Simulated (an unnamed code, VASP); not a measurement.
# Ir (Ir wire along [110], 17 atoms a period) in two plane-wave programs

Wanted: the spread between two codes on one cell, functional and k mesh. Of the first pair: The structure shown is the start of the unnamed-code relaxation below; VASP solves that cell, so the two are compared at the walk's first step.

Calculated with the unnamed code; plane waves, with VASP 6.6.1 beside it; PBE.

### Step 1. The starting structure

The cell holds 17 atoms: 17 Ir. Cell: a = 14.540 Å, b = 15.010 Å, c = 2.737 Å, α = 90.0°, β = 90.0°, γ = 90.0°. Vacuum lies along a and b. The structure's axis is c.

### Step 2. The unnamed code: relaxation, PBE

The unnamed code runs on its PAW soft_1 files.

The two programs are compared at the cell with which this relaxation starts, whose forces are those of its first step.

File input.yaml:

```yaml
crystal:
  lattice:
    - [14.54, 0.0, 0.0]
    - [0.0, 15.01, 0.0]
    - [0.0, 0.0, 2.7365032432]
  atoms:
    - { symbol: Ir, position: [0.233837689, 0.31767166, 0.0] }
    - { symbol: Ir, position: [0.233837689, 0.499983669, 0.0] }
    - { symbol: Ir, position: [0.5, 0.31767166, 0.0] }
    - { symbol: Ir, position: [0.5, 0.499983669, 0.0] }
    - { symbol: Ir, position: [0.766162311, 0.31767166, 0.0] }
    - { symbol: Ir, position: [0.766162311, 0.499983669, 0.0] }
    - { symbol: Ir, position: [0.366918845, 0.226515656, 0.5] }
    - { symbol: Ir, position: [0.366918845, 0.408827664, 0.5] }
    - { symbol: Ir, position: [0.366918845, 0.591139673, 0.5] }
    - { symbol: Ir, position: [0.366918845, 0.773451681, 0.5] }
    - { symbol: Ir, position: [0.633081155, 0.226515656, 0.5] }
    - { symbol: Ir, position: [0.633081155, 0.408827664, 0.5] }
    - { symbol: Ir, position: [0.633081155, 0.591139673, 0.5] }
    - { symbol: Ir, position: [0.633081155, 0.773451681, 0.5] }
    - { symbol: Ir, position: [0.233837689, 0.682295677, 0.0] }
    - { symbol: Ir, position: [0.5, 0.682295677, 0.0] }
    - { symbol: Ir, position: [0.766162311, 0.682295677, 0.0] }
kpoints:
  mp_grid: { grid: [1, 1, 30] }
scf:
  occupations: { method: fermi_dirac, width: 0.05 }
hamiltonian:
  xc: pbe
  pseudopotentials: { kind: paw, paw: { folder: soft_1 } }
relax:
  cell: { fix: [a, b, alpha, beta, gamma] }
  max_steps: 45
  f_tol: 0.03
```

The run is started by

```bash
$ dft run input.yaml --threads 4 --pin off --max-ram 16384MiB --backend cpu --events-out ev --progress --plain --runs-dir out
```

Numbers of over 12 decimals in the logs are rounded to 6 here.

The program printed:

```text
Engine: dft, x86_64-unknown-linux-gnu
Pseudopotentials: kind: paw
Pseudopotential: Ir, paw, valence charge 17, recommended cutoff 420 eV (normal), soft_1/Ir.paw
Functional definition: PBE
  parameter kappa = 0.804
  parameter beta = 0.066725
  exchange = pbe_x(kappa = kappa, mu = beta*pi^2/3)
  correlation = pbe_c(beta = beta)
Crystal: 17 atoms, lattice volume = 597.229 Å³
Basis set: ecut = 420 eV, 11747 PW (Γ), exchange–correlation on 200×216×40 points (8 copies of the dense FFT grid, shifted against one another)
Bands: 174, of which v1, the nominal top of the filled ones, is band 145 counted from 1 (144 counted from 0)
Symmetry: 8 space group operations
Space group: Pmmm (ITA 47), of the structure as read, at distance tolerance 8.4e-5 Å
k-points: 16 of 30
Non-local potential: Ir, projectors of the file, l = 0: 3, l = 1: 2, l = 2: 2, l = 3: 1
PAW form: soft (Blöchl's): semilocal exchange-correlation on the pseudo side does not see the compensation charge
PAW one-centre angular grid: Ir, 590 points (default); XC on 64 Gauss nodes
Initial density: superposition of atomic densities (neutral atoms: chi_scale 0, normalization atom)
Initial wavefunctions: pseudopotential atomic-orbital guess
Functional: x = pbe(κ = 0.804, μ = 0.219515), c = pbe(β = 0.066725)
SCF iter   1: F=—  HF=-202910.603738 eV  |F-HF|=—  |Δ(HF+E_count)|=         —  Δρ=3.24e-2  dr2=1.26e1  ethr=3.10e-3  ⟨swp⟩=7.4  Hψ=11335  notcnv=0  defer=28
preconditioner: auto → LDOS  [metal: Δε(μ)=0.011 eV  Ē_g=5.502 eV  σ=0.050 eV  W_gap=0.06  n_scr=118 (ndim 8)  ℏωp=18.8 eV  f_vac=0.458  D(μ)=24.68/eV (n_scr^D=210)  β→1.0]
SCF iter   2: F=—  HF=-202911.263442 eV  |F-HF|=—  |Δ(HF+E_count)|=   6.60e-1  Δρ=3.25e-2  dr2=1.54e1  ethr=3.10e-3  ⟨swp⟩=3.0  Hψ=6962  notcnv=0  defer=114
SCF iter   3: F=—  HF=-202907.817819 eV  |F-HF|=—  |Δ(HF+E_count)|=    3.45e0  Δρ=4.55e-3  dr2=1.23e-1  ethr=3.10e-3  ⟨swp⟩=2.5  Hψ=4528  notcnv=0  defer=102
SCF iter   4: F=—  HF=-202907.799454 eV  |F-HF|=—  |Δ(HF+E_count)|=   1.84e-2  Δρ=2.31e-3  dr2=5.70e-2  ethr=4.27e-5  ⟨swp⟩=3.0  Hψ=6996  notcnv=0  defer=104
SCF iter   5: F=—  HF=-202907.789046 eV  |F-HF|=—  |Δ(HF+E_count)|=   1.04e-2  Δρ=7.74e-4  dr2=6.23e-3  ethr=1.97e-5  ⟨swp⟩=2.0  Hψ=4996  notcnv=0  defer=104
SCF iter   6: F=—  HF=-202907.789807 eV  |F-HF|=—  |Δ(HF+E_count)|=   7.62e-4  Δρ=2.59e-4  dr2=1.12e-3  ethr=2.16e-6  ⟨swp⟩=3.1  Hψ=4654  notcnv=0  defer=104
SCF iter   7: F=—  HF=-202907.789820 eV  |F-HF|=—  |Δ(HF+E_count)|=   1.29e-5  Δρ=9.55e-5  dr2=1.39e-4  ethr=3.86e-7  ⟨swp⟩=2.0  Hψ=3910  notcnv=0  defer=104
SCF iter   8: F=—  HF=-202907.789815 eV  |F-HF|=—  |Δ(HF+E_count)|=   4.75e-6  Δρ=3.79e-5  dr2=1.60e-5  ethr=4.82e-8  ⟨swp⟩=2.1  Hψ=3979  notcnv=0  defer=104
SCF iter   9: F=—  HF=-202907.789220 eV  |F-HF|=—  |Δ(HF+E_count)|=   5.96e-4  Δρ=1.13e-5  dr2=1.35e-6  ethr=5.53e-9  ⟨swp⟩=2.9  Hψ=4195  notcnv=0  defer=104
SCF iter  10: F=—  HF=-202907.789220 eV  |F-HF|=—  |Δ(HF+E_count)|=   1.14e-7  Δρ=4.62e-6  dr2=2.09e-7  ethr=4.68e-10  ⟨swp⟩=2.9  Hψ=4611  notcnv=0  defer=104
SCF iter  11: F=-202907.789220 eV  HF=-202907.789220 eV  |F-HF|=1.56e-8  |Δ(HF+E_count)|=   6.62e-8  Δρ=1.66e-6  dr2=3.29e-8  ethr=3.46e-11  ⟨swp⟩=5.0  Hψ=9839  notcnv=0
SCF 1 converged in 11 iterations: F = -202907.789220 eV  dr2 = 3.29e-8
  greatest PAW one-centre occupation: 1.000 electrons in one spin orbital (limit 2), on the Ir atom at site 3 (counted from 0), in its partial waves of l = 0
relax step   1: F+E_penalty+E_count = -202907.78921987 eV  Δ(F+E_penalty+E_count) = +0.000e0 eV  max|allowed force component| = 1.806e0 eV/Å  Δτ_max = 0.0000 Å  P = -7.575 GPa  Ω = 597.229 Å³  fix = [a, b, alpha, beta, gamma]  reactions: a -5.852, b -7.485 GPa  (11 SCF iters, dr2 threshold 1.00e-7 eV, accepted)
[...]
relax step   5: F+E_penalty+E_count = -202909.15244889 eV  Δ(F+E_penalty+E_count) = -5.402e-3 eV  max|allowed force component| = 2.114e-2 eV/Å  Δτ_max = 0.0236 Å  P = -0.012 GPa  Ω = 580.857 Å³  energy of the carried Pulay correction = +3.264e-3 eV  fix = [a, b, alpha, beta, gamma]  reactions: a -0.094, b -0.004 GPa  (6 SCF iters, dr2 threshold 3.48e-7 eV, accepted)
[...]
relax step   6: F+E_penalty+E_count = -202909.15275047 eV  Δ(F+E_penalty+E_count) = -3.016e-4 eV  max|allowed force component| = 5.978e-3 eV/Å  Δτ_max = 0.0038 Å  P = -0.043 GPa  Ω = 580.982 Å³  energy of the carried Pulay correction = +3.238e-3 eV  fix = [a, b, alpha, beta, gamma]  reactions: a -0.053, b -0.092 GPa  (6 SCF iters, dr2 threshold 9.15e-9 eV, accepted)
[...]
relax step   7: F+E_penalty+E_count = -202909.14884870 eV  Δ(F+E_penalty+E_count) = +3.902e-3 eV  max|allowed force component| = 5.977e-3 eV/Å  Δτ_max = 0.0000 Å  P = -0.036 GPa  Ω = 580.982 Å³  fix = [a, b, alpha, beta, gamma]  reactions: a -0.047, b -0.087 GPa  stress off target by 2.66e-2 GPa on what of the cell is left free  SCF on the basis re-selected at this cell (its energy is not comparable with the rows above)  (6 SCF iters)
basis re-selected at this cell: Δ(F+E_penalty+E_count) = +3.902e-3 eV, ΔP = +0.007 GPa vs the last step (what re-selecting the basis moved, of the pressure what is left beyond the Pulay correction that the steps carried, after the strain that the cell walked since its last selection, with what the two solves' SCF thresholds leave and, on support functions, any second-order correction that the steps lacked; it is no measure of the basis error at this ecutwfc). The dense FFT grid was sized anew with the basis: this SCF ran on 100×108×18 points, the steps before it on 100×108×20, so part of this shift can come from that change (see relax.cell in the input reference). [rest of the remark cut]
SCF converged after 6 iterations
Free energy (F): -202909.148849 eV
Harris-Foulkes:  -202909.148849 eV  (|F-HF|=1.46e-10)
Internal energy: -202908.991378 eV  (E = F + TS)
E sigma→0 (E₀):  -202909.070113 eV
Entropy (-TS):   -0.157471 eV (-9.263 meV/atom)
Fermi energy:    7.547575 eV
--- Per-component energies (eV) ---
  E_band       = -6539.014547
  E_kinetic    = 9166.124434
  E_local      = -172054.057420  (includes V_loc(G=0)·N_el)
  E_nonlocal   = 3238.614853
  E_hartree    = 81111.227723
  E_xc         = -3895.166834
  E_vxc        = -4337.074908  (∫ρ·V_xc dr)
  E_paw        = -157511.286704  (= ΣΔE_a)
  E_vpaw       = -4775.082369  (= ΣTr[D̂ρ^β])
  E_aug_tail   = 0.005951  (compensation charges beyond the density's cutoff)
  E_ewald      = 37035.546619
  E_smearing   = -0.157471  (= −TS)
  E_closure    = -0.000000  (closes the sum)
  Σ components = -202909.148849   (vs F -202909.148849, Δ=0.00e0)
--- Forces (eV/Å), atoms counted from 1 ---
  atom   1  Ir     0.00554631    -0.00597701     0.00000000
  atom   2  Ir    -0.00100866     0.00000000    -0.00000000
  atom   3  Ir     0.00000000    -0.00143176    -0.00000000
  atom   4  Ir    -0.00000000     0.00000000     0.00000000
  atom   5  Ir    -0.00554631    -0.00597701    -0.00000000
  atom   6  Ir     0.00100866    -0.00000000     0.00000000
  atom   7  Ir    -0.00177394    -0.00101669    -0.00000000
  atom   8  Ir    -0.00130932     0.00173345    -0.00000000
  atom   9  Ir    -0.00130932    -0.00173345    -0.00000000
  atom  10  Ir    -0.00177394     0.00101669    -0.00000000
  atom  11  Ir     0.00177394    -0.00101669     0.00000000
  atom  12  Ir     0.00130932     0.00173345     0.00000000
  atom  13  Ir     0.00130932    -0.00173345     0.00000000
  atom  14  Ir     0.00177394     0.00101669     0.00000000
  atom  15  Ir     0.00554631     0.00597701     0.00000000
  atom  16  Ir    -0.00000000     0.00143176     0.00000000
  atom  17  Ir    -0.00554631     0.00597701    -0.00000000
  max |Σ_I F_I| component: 3.47e-18 eV/Å
--- Stress (GPa, compression-positive) ---
       -0.047358      -0.000000      -0.000000
       -0.000000      -0.086740       0.000000
       -0.000000       0.000000       0.026627
  P = ⅓ Tr σ = -0.0358 GPa (-0.358 kbar)
--- Relaxed structure (6 steps of the walk, 6 accepted, 1 SCFs on fresh bases) ---
  F+E_penalty+E_count = -202909.14884870 eV   max|allowed force component| = 5.977e-3 eV/Å   (the final SCF, on the basis selected at the relaxed cell)
  cell:  # Å, volume = 580.9816 Å³
    - [14.54, 0, 0]
    - [0, 15.01, 0]
    - [0, 0, 2.662057]
  atoms:
    - { symbol: Ir, position: [0.236926, 0.321954, -9.109944041482458e-19] }
    - { symbol: Ir, position: [0.236396, 0.499984, -7.545645611467065e-19] }
    - { symbol: Ir, position: [0.500000, 0.313335, 0] }
    - { symbol: Ir, position: [0.500000, 0.499984, 0] }
    - { symbol: Ir, position: [0.763074, 0.321954, 9.109944041482437e-19] }
    - { symbol: Ir, position: [0.763604, 0.499984, 7.545645611467068e-19] }
    - { symbol: Ir, position: [0.363152, 0.236248, 0.5] }
    - { symbol: Ir, position: [0.367039, 0.411512, 0.5] }
    - { symbol: Ir, position: [0.367039, 0.588456, 0.5] }
    - { symbol: Ir, position: [0.363152, 0.763720, 0.5] }
    - { symbol: Ir, position: [0.636848, 0.236248, 0.5] }
    - { symbol: Ir, position: [0.632961, 0.411512, 0.5] }
    - { symbol: Ir, position: [0.632961, 0.588456, 0.5] }
    - { symbol: Ir, position: [0.636848, 0.763720, 0.5] }
    - { symbol: Ir, position: [0.236926, 0.678013, -9.109944041482435e-19] }
    - { symbol: Ir, position: [0.500000, 0.686632, 0] }
    - { symbol: Ir, position: [0.763074, 0.678013, 9.109944041482455e-19] }
```

The job ended after 3.8 min (4 threads of Intel Xeon Platinum 8375C at 2.90GHz (Ice Lake), shared host; peak memory 2.7 GiB).

The column dr2 measures how far the density is from self-consistency, as an energy; F and HF (Harris–Foulkes) agree once it is small.

[end of part 1 of 2]

[Lines on the potential files, build, host, timing and source positions are cut from VASP's logs without a mark.]

[Logs are printed without paths, hosts, clocks, repeated set-up lines and the standing remarks that a program may print on its own settings, such as how far it seeks lower states.]

[Hosts, paths, dates, database ids (printed as entryN), source tags and the programs' standing remarks are cut or masked in the printed files.]

[VASP runs that did not converge can be left out without a line of their own.]
